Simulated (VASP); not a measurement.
# AgTe4Au: structure and properties in VASP, part 5 of 8

Wanted: the relaxed cell of AgTe4Au and its properties. The start is a cell from a database of measured crystal structures.

VASP 6.6.1; PBEsol; plane waves and PAW (Ag, Te, Au).

Still holding for the runs below: The k-mesh is coarse for a metal.

So far. Step 5 (Band structure (PBEsol)): There is no gap at this level. Step 6 (Total and projected DOS (PBEsol)): The finer mesh and the other smearing move the Fermi level by +0.01 eV from the 3×5×3 run, a small shift, which tests the Fermi level alone. Of the states within 0.3 eV of the Fermi level, the largest shares in the PAW spheres are Te p 39 %, Au d 7 % and Ag d 6 %. The rest lies in smaller channels or between the spheres.

**7. Zone-centre phonons (PBEsol)**

Zone-centre modes test whether the atoms sit at a minimum within this cell. IBRION = 8 takes the force constants from linear response, which needs tightly converged orbitals.

Input file INCAR:

```
SYSTEM = AgTe4Au
PREC = Accurate
ENCUT = 400
EDIFF = 1E-08
NELM = 100
ISMEAR = 1
SIGMA = 0.2
LREAL = .FALSE.
ALGO = Normal
GGA = PS
NBANDS = 58
LASPH = .TRUE.
LORBIT = 11
LWAVE = .FALSE.
LCHARG = .FALSE.
KPAR = 8
IBRION = 8
ISIF = 2
```

Input file POSCAR:

```
AgTe4Au
1.0
    8.8421000071      0.0000000000     -0.0241314912
    0.0000000000      4.3069761127      0.0000000000
   -5.7654908341      0.0000000000      8.3823641036
Ag Te Au
2 8 2
Direct
    0.5000000000      0.5073661296      0.2500000000
    0.5000000000      0.4926338704      0.7500000000
    0.6944974709      0.0178949100      0.7014210074
    0.3055025291      0.0178949100      0.7985789926
    0.3055025291      0.9821050900      0.2985789926
    0.6944974709      0.9821050900      0.2014210074
    0.1871792415      0.4316535212      0.9494098943
    0.8128207585      0.4316535212      0.5505901057
    0.8128207585      0.5683464788      0.0505901057
    0.1871792415      0.5683464788      0.4494098943
    0.0000000000      0.0000000000      0.0000000000
    0.0000000000      0.0000000000      0.5000000000
```

Input file KPOINTS:

```
Automatic mesh
0
Gamma
4 7 4
0 0 0
```

Potentials, in the order of the species: Ag, Te and Au (PBE family, release 64).

Started as:

```
> mpirun -np 8 vasp_std
```

The log of the run:

```text
[banner, memory and clock lines left out]
running    8 mpi-ranks, on    1 nodes
 distrk:  each k-point on    1 cores,    8 groups
 distr:  one band on    1 cores,    1 groups

 POSCAR found type information on POSCAR AgTeAu
 POSCAR found :  3 types and      12 ions
 [... a notice as in an earlier step ...]

 [... a notice as in an earlier step ...]

 LDA part: xc-table for (Slater+PW92), standard interpolation
 POSCAR, INCAR and KPOINTS ok, starting setup
 FFT: planning ... GRIDC
 FFT: planning ... GRID_SOFT
 FFT: planning ... GRID
 WAVECAR not read
 entering main loop
       N       E                     dE             d eps       ncg     rms          rms(c)
DAV:   1     0.441400421708E+03    0.44140E+03   -0.33152E+04  4648   0.111E+03
DAV:   2    -0.161640798970E+02   -0.45756E+03   -0.44013E+03  5380   0.226E+02
DAV:   3    -0.452555400531E+02   -0.29091E+02   -0.28276E+02  5368   0.540E+01
DAV:   4    -0.459090113257E+02   -0.65347E+00   -0.65080E+00  5518   0.868E+00
DAV:   5    -0.459209760074E+02   -0.11965E-01   -0.11958E-01  5468   0.126E+00    0.250E+01
DAV:   6    -0.436778760817E+02    0.22431E+01   -0.13711E+01  4804   0.248E+01    0.202E+01
DAV:   7    -0.435247186116E+02    0.15316E+00   -0.17319E+00  4810   0.777E+00    0.803E+00
DAV:   8    -0.434981339617E+02    0.26585E-01   -0.24251E-01  5016   0.218E+00    0.239E+00
DAV:   9    -0.434827644383E+02    0.15370E-01   -0.72828E-02  5168   0.183E+00    0.469E-01
DAV:  10    -0.434831475475E+02   -0.38311E-03   -0.61768E-03  5346   0.343E-01    0.201E-01
DAV:  11    -0.434831564042E+02   -0.88567E-05   -0.35824E-04  5322   0.876E-02    0.743E-02
DAV:  12    -0.434831501858E+02    0.62185E-05   -0.41701E-05  5168   0.423E-02    0.185E-02
DAV:  13    -0.434831500636E+02    0.12218E-06   -0.68198E-06  5198   0.968E-03    0.185E-02
DAV:  14    -0.434831495988E+02    0.46480E-06   -0.56899E-07  5224   0.300E-03    0.662E-03
DAV:  15    -0.434831494317E+02    0.16712E-06   -0.29565E-07  4998   0.344E-03    0.114E-03
DAV:  16    -0.434831494216E+02    0.10094E-07   -0.36746E-08  4316   0.867E-04    0.547E-04
DAV:  17    -0.434831494155E+02    0.60800E-08   -0.29572E-09  2638   0.355E-04
   1 F= -.43483149E+02 E0= -.43486854E+02  d E =0.111150E-01
 Linear response reoptimize wavefunctions to high precision
DAV:   1    -0.434831494081E+02    0.73742E-08   -0.59259E-10  2626   0.104E-04
DAV:   2    -0.434831494083E+02   -0.14825E-09   -0.95706E-11  2576   0.399E-05
DAV:   3    -0.434831494082E+02    0.20918E-10   -0.19264E-11  2528   0.177E-05
 Linear response DOF=          12
 Linear response progress:
  Degree of freedom:   1/ 12
       N       E                     dE             d eps       ncg     rms          rms(c)
RMM:   1    -0.309829971613E+00   -0.30983E+00   -0.22787E-01 11148   0.203E+00
RMM:   2    -0.306290164971E+00    0.35398E-02   -0.31506E-03 10094   0.223E-01    0.101E-01
RMM:   3    -0.306129145078E+00    0.16102E-03   -0.18150E-04 10626   0.470E-02    0.573E-02
RMM:   4    -0.306119002748E+00    0.10142E-04   -0.18644E-04 10754   0.447E-02    0.112E-02
RMM:   5    -0.306116807717E+00    0.21950E-05   -0.53218E-06 11007   0.784E-03    0.476E-03
RMM:   6    -0.306107090345E+00    0.97174E-05   -0.56606E-07 11095   0.227E-03    0.142E-03
RMM:   7    -0.306098569247E+00    0.85211E-05   -0.46489E-08 11222   0.618E-04    0.708E-04
RMM:   8    -0.306089541977E+00    0.90273E-05   -0.11726E-08 11177   0.251E-04    0.124E-04
RMM:   9    -0.306087975849E+00    0.15661E-05   -0.56161E-09 11431   0.612E-05    0.427E-05
RMM:  10    -0.306087441225E+00    0.53462E-06   -0.53843E-09 11466   0.398E-05    0.109E-05
RMM:  11    -0.306087405565E+00    0.35659E-07   -0.65269E-09 11802   0.226E-05    0.475E-06
RMM:  12    -0.306087381722E+00    0.23843E-07   -0.60903E-09 11286   0.197E-05    0.113E-06
RMM:  13    -0.306087386831E+00   -0.51092E-08   -0.29196E-09  9306   0.183E-05    0.421E-07
 first order change of Fermi-energy   0.16011E-05
 force on displaced ion       1 direction 1 :  -3.571  -0.000  -2.050
 Linear response progress:
  Degree of freedom:   2/ 12
       N       E                     dE             d eps       ncg     rms          rms(c)
RMM:   1    -0.303263971600E+00   -0.30326E+00   -0.22624E-01  7650   0.203E+00
RMM:   2    -0.300264093668E+00    0.29999E-02   -0.30627E-03  6972   0.216E-01    0.903E-02
RMM:   3    -0.300100735446E+00    0.16336E-03   -0.19124E-04  7328   0.468E-02    0.504E-02
RMM:   4    -0.300079553457E+00    0.21182E-04   -0.15143E-04  7396   0.412E-02    0.140E-02
RMM:   5    -0.300083347836E+00   -0.37944E-05   -0.36530E-06  7673   0.727E-03    0.634E-03
RMM:   6    -0.300072485554E+00    0.10862E-04   -0.18880E-06  7371   0.404E-03    0.165E-03
RMM:   7    -0.300062926348E+00    0.95592E-05   -0.13574E-08  7732   0.803E-04    0.585E-04
RMM:   8    -0.300054012873E+00    0.89135E-05    0.28094E-09  7736   0.277E-04    0.194E-04
RMM:   9    -0.300050660075E+00    0.33528E-05   -0.24682E-09  7775   0.976E-05    0.438E-05
RMM:  10    -0.300050143136E+00    0.51694E-06   -0.32443E-09  7938   0.393E-05    0.205E-05
RMM:  11    -0.300049965061E+00    0.17807E-06   -0.30156E-09  8057   0.259E-05    0.557E-06
RMM:  12    -0.300049955065E+00    0.99965E-08    0.80059E-10  8235   0.190E-05    0.244E-06
 first order change of Fermi-energy  -0.30255E-01
 force on displaced ion       1 direction 2 :  -0.000  -2.472   0.000
 Linear response progress:
  Degree of freedom:   3/ 12
       N       E                     dE             d eps       ncg     rms          rms(c)
RMM:   1    -0.309382864850E+00   -0.30938E+00   -0.22828E-01 11166   0.203E+00
RMM:   2    -0.305408761268E+00    0.39741E-02   -0.34525E-03 10116   0.229E-01    0.103E-01
RMM:   3    -0.305347295974E+00    0.61465E-04   -0.12990E-04 10629   0.417E-02    0.603E-02
RMM:   4    -0.305414714434E+00   -0.67418E-04   -0.13537E-04 10717   0.389E-02    0.957E-03
RMM:   5    -0.305420557568E+00   -0.58431E-05   -0.50065E-06 10938   0.756E-03    0.318E-03
RMM:   6    -0.305414618419E+00    0.59391E-05   -0.26610E-07 11229   0.174E-03    0.975E-04
RMM:   7    -0.305405687156E+00    0.89313E-05   -0.37475E-08 11168   0.461E-04    0.318E-04
RMM:   8    -0.305403014291E+00    0.26729E-05   -0.83618E-10 11233   0.152E-04    0.833E-05
RMM:   9    -0.305402595848E+00    0.41844E-06   -0.67755E-10 11387   0.480E-05    0.453E-05
RMM:  10    -0.305402184224E+00    0.41162E-06    0.54509E-10 11395   0.412E-05    0.101E-05
RMM:  11    -0.305402173206E+00    0.11017E-07    0.75237E-11 11545   0.229E-05    0.408E-06
RMM:  12    -0.305402170270E+00    0.29369E-08   -0.21104E-09 11770   0.175E-05    0.153E-06
 first order change of Fermi-energy   0.68291E-07
[...]
RMM:   4    -0.545379887786E-01    0.41123E-04   -0.30215E-05 11074   0.196E-02    0.592E-02
RMM:   5    -0.545014110251E-01    0.36578E-04   -0.21192E-06 11008   0.107E-02    0.475E-03
RMM:   6    -0.545036466243E-01   -0.22356E-05   -0.74182E-07 11254   0.223E-03    0.310E-03
RMM:   7    -0.545057505398E-01   -0.21039E-05   -0.35879E-07 11196   0.116E-03    0.870E-04
RMM:   8    -0.545061904686E-01   -0.43993E-06   -0.22544E-07 11329   0.335E-04    0.300E-04
RMM:   9    -0.545059992694E-01    0.19120E-06   -0.40203E-08 11371   0.156E-04    0.135E-04
RMM:  10    -0.545059457043E-01    0.53565E-07   -0.35653E-08 11480   0.572E-05    0.231E-05
RMM:  11    -0.545059418440E-01    0.38603E-08   -0.25610E-08 11710   0.254E-05    0.112E-05
 first order change of Fermi-energy   0.90606E-02
 force on displaced ion       7 direction 1 :  -5.865  -1.095   0.070
 Linear response progress:
  Degree of freedom:   8/ 12
       N       E                     dE             d eps       ncg     rms          rms(c)
RMM:   1    -0.466317193663E-01   -0.46632E-01    0.31395E-02 16824   0.603E-01
RMM:   2    -0.449650557794E-01    0.16667E-02   -0.21299E-03 10426   0.137E-01    0.956E-02
RMM:   3    -0.448801038368E-01    0.84952E-04   -0.10814E-04 10938   0.358E-02    0.657E-02
RMM:   4    -0.448128060443E-01    0.67298E-04   -0.25580E-05 11048   0.174E-02    0.295E-02
RMM:   5    -0.447836107765E-01    0.29195E-04   -0.65803E-06 11015   0.869E-03    0.840E-03
RMM:   6    -0.447892142671E-01   -0.56035E-05   -0.43439E-07 11250   0.215E-03    0.396E-03
RMM:   7    -0.447920012088E-01   -0.27869E-05   -0.71105E-08 11188   0.108E-03    0.680E-04
RMM:   8    -0.447917013930E-01    0.29982E-06    0.87872E-08 11296   0.317E-04    0.297E-04
RMM:   9    -0.447914615736E-01    0.23982E-06    0.64408E-08 11417   0.121E-04    0.807E-05
RMM:  10    -0.447913816978E-01    0.79876E-07    0.38726E-08 11519   0.396E-05    0.486E-05
RMM:  11    -0.447913783315E-01    0.33663E-08   -0.28666E-08 11741   0.219E-05    0.289E-05
 first order change of Fermi-energy   0.78419E-01
 force on displaced ion       7 direction 2 :  -1.085  -4.249  -0.437
 Linear response progress:
  Degree of freedom:   9/ 12
       N       E                     dE             d eps       ncg     rms          rms(c)
RMM:   1    -0.575860795827E-01   -0.57586E-01    0.32537E-02 16960   0.624E-01
RMM:   2    -0.555028809735E-01    0.20832E-02   -0.23080E-03 10417   0.144E-01    0.112E-01
RMM:   3    -0.553986023607E-01    0.10428E-03   -0.21167E-04 10870   0.488E-02    0.823E-02
RMM:   4    -0.553470596588E-01    0.51543E-04   -0.30070E-05 11097   0.182E-02    0.418E-02
RMM:   5    -0.553211956697E-01    0.25864E-04   -0.11682E-05 10993   0.110E-02    0.565E-03
RMM:   6    -0.553230276117E-01   -0.18319E-05   -0.64415E-07 11248   0.233E-03    0.361E-03
RMM:   7    -0.553260056014E-01   -0.29780E-05   -0.10082E-07 11132   0.125E-03    0.855E-04
RMM:   8    -0.553263727569E-01   -0.36716E-06    0.75503E-08 11326   0.309E-04    0.300E-04
RMM:   9    -0.553260579552E-01    0.31480E-06   -0.77920E-08 11333   0.170E-04    0.127E-04
RMM:  10    -0.553260161741E-01    0.41781E-07   -0.13096E-07 11550   0.489E-05    0.248E-05
RMM:  11    -0.553260269179E-01   -0.10744E-07   -0.11586E-07 11647   0.233E-05    0.166E-05
RMM:  12    -0.553260279025E-01   -0.98460E-09   -0.75768E-08 11895   0.182E-05    0.639E-06
 first order change of Fermi-energy  -0.52711E-01
 force on displaced ion       7 direction 3 :   0.065  -0.427  -5.901
 Linear response progress:
  Degree of freedom:  10/ 12
       N       E                     dE             d eps       ncg     rms          rms(c)
RMM:   1    -0.303959515621E+00   -0.30396E+00   -0.27184E-01 11544   0.210E+00
RMM:   2    -0.299250666170E+00    0.47088E-02   -0.63472E-03 10092   0.295E-01    0.156E-01
RMM:   3    -0.298843981383E+00    0.40668E-03   -0.69932E-04 10555   0.850E-02    0.968E-02
RMM:   4    -0.298877460160E+00   -0.33479E-04   -0.44826E-04 10897   0.647E-02    0.268E-02
RMM:   5    -0.298884873561E+00   -0.74134E-05   -0.23221E-05 10876   0.157E-02    0.121E-02
RMM:   6    -0.298869447794E+00    0.15426E-04   -0.94714E-07 11123   0.346E-03    0.220E-03
RMM:   7    -0.298851486445E+00    0.17961E-04   -0.19149E-07 11143   0.132E-03    0.110E-03
RMM:   8    -0.298838466328E+00    0.13020E-04   -0.29036E-08 11225   0.465E-04    0.346E-04
RMM:   9    -0.298834529375E+00    0.39370E-05   -0.11999E-08 11266   0.201E-04    0.744E-05
RMM:  10    -0.298834313403E+00    0.21597E-06   -0.20346E-08 11312   0.849E-05    0.275E-05
RMM:  11    -0.298834017458E+00    0.29594E-06   -0.37138E-08 11515   0.344E-05    0.956E-06
RMM:  12    -0.298833931493E+00    0.85965E-07   -0.96698E-09 11830   0.238E-05    0.647E-06
RMM:  13    -0.298833971618E+00   -0.40125E-07   -0.64814E-09 11718   0.205E-05    0.196E-06
RMM:  14    -0.298833978554E+00   -0.69358E-08   -0.30327E-09 10924   0.190E-05    0.781E-07
 first order change of Fermi-energy  -0.26460E-04
 force on displaced ion      11 direction 1 :  -7.727  -3.502  -2.292
 Linear response progress:
  Degree of freedom:  11/ 12
       N       E                     dE             d eps       ncg     rms          rms(c)
RMM:   1    -0.294824581291E+00   -0.29482E+00   -0.27258E-01 11434   0.209E+00
RMM:   2    -0.290829814268E+00    0.39948E-02   -0.62027E-03 10092   0.289E-01    0.145E-01
RMM:   3    -0.290381525934E+00    0.44829E-03   -0.74962E-04 10528   0.872E-02    0.815E-02
RMM:   4    -0.290419976743E+00   -0.38451E-04   -0.50606E-04 10889   0.683E-02    0.233E-02
RMM:   5    -0.290424143771E+00   -0.41670E-05   -0.32623E-05 10759   0.180E-02    0.904E-03
RMM:   6    -0.290408217057E+00    0.15927E-04   -0.79977E-07 11118   0.357E-03    0.221E-03
RMM:   7    -0.290387097726E+00    0.21119E-04   -0.48493E-07 11145   0.217E-03    0.122E-03
RMM:   8    -0.290371442711E+00    0.15655E-04   -0.38527E-08 11146   0.673E-04    0.336E-04
RMM:   9    -0.290366308453E+00    0.51343E-05   -0.32055E-08 11190   0.392E-04    0.117E-04
RMM:  10    -0.290366499671E+00   -0.19122E-06   -0.21113E-08 11151   0.134E-04    0.173E-05
RMM:  11    -0.290366391197E+00    0.10847E-06   -0.49329E-08 11675   0.360E-05    0.639E-06
RMM:  12    -0.290366366724E+00    0.24473E-07   -0.13816E-08 11564   0.230E-05    0.202E-06
RMM:  13    -0.290366378422E+00   -0.11698E-07   -0.70476E-09 11376   0.195E-05    0.892E-07
RMM:  14    -0.290366378733E+00   -0.31108E-09   -0.60462E-09  9586   0.183E-05    0.467E-07
 first order change of Fermi-energy   0.30274E-05
 force on displaced ion      11 direction 2 :  -3.502  -5.857   1.096
 Linear response progress:
  Degree of freedom:  12/ 12
       N       E                     dE             d eps       ncg     rms          rms(c)
RMM:   1    -0.303289910811E+00   -0.30329E+00   -0.26956E-01 11530   0.208E+00
RMM:   2    -0.298063733018E+00    0.52262E-02   -0.68358E-03 10092   0.299E-01    0.148E-01
RMM:   3    -0.297795774762E+00    0.26796E-03   -0.50938E-04 10374   0.737E-02    0.966E-02
RMM:   4    -0.297836593351E+00   -0.40819E-04   -0.31340E-04 10843   0.544E-02    0.264E-02
RMM:   5    -0.297854429844E+00   -0.17836E-04   -0.14839E-05 10873   0.126E-02    0.101E-02
RMM:   6    -0.297845069201E+00    0.93606E-05   -0.11782E-06 11045   0.368E-03    0.206E-03
RMM:   7    -0.297834202727E+00    0.10866E-04   -0.10086E-07 11131   0.100E-03    0.912E-04
RMM:   8    -0.297822077259E+00    0.12125E-04   -0.42993E-08 11167   0.443E-04    0.254E-04
RMM:   9    -0.297819541069E+00    0.25362E-05   -0.11824E-08 11358   0.108E-04    0.672E-05
RMM:  10    -0.297818974098E+00    0.56697E-06   -0.15844E-08 11420   0.535E-05    0.231E-05
RMM:  11    -0.297818819796E+00    0.15430E-06   -0.31380E-08 11608   0.264E-05    0.766E-06
RMM:  12    -0.297818782985E+00    0.36811E-07   -0.20327E-08 11874   0.206E-05    0.393E-06
RMM:  13    -0.297818810688E+00   -0.27703E-07   -0.13881E-08 11358   0.178E-05    0.136E-06
RMM:  14    -0.297818811278E+00   -0.59033E-09   -0.16987E-08  9271   0.169E-05    0.369E-07
 first order change of Fermi-energy   0.92461E-05
 force on displaced ion      11 direction 3 :  -2.291   1.096 -10.021
 Linear response finished
```

Elapsed: 40 min, on 8 MPI ranks of Intel Xeon 6975P-C (Granite Rapids), shared host; peak memory 13 GiB; 4.5 h of CPU time.

(Part 5 of 8 ends here.)

[Lines on the potential files, build, host, timing and source positions are cut from VASP's logs without a mark.]

[Logs are printed without paths, hosts, clocks, repeated set-up lines and the standing remarks that a program may print on its own settings, such as how far it seeks lower states.]

[Hosts, paths, dates, database ids (printed as entryN), source tags and the programs' standing remarks are cut or masked in the printed files.]

[A measured line is paired with the nearest computed mode of its activity, which favours agreement.]

[In band tables of VASP the shares of atoms and orbitals are scaled to a sum of 1 inside the atoms' spheres.]
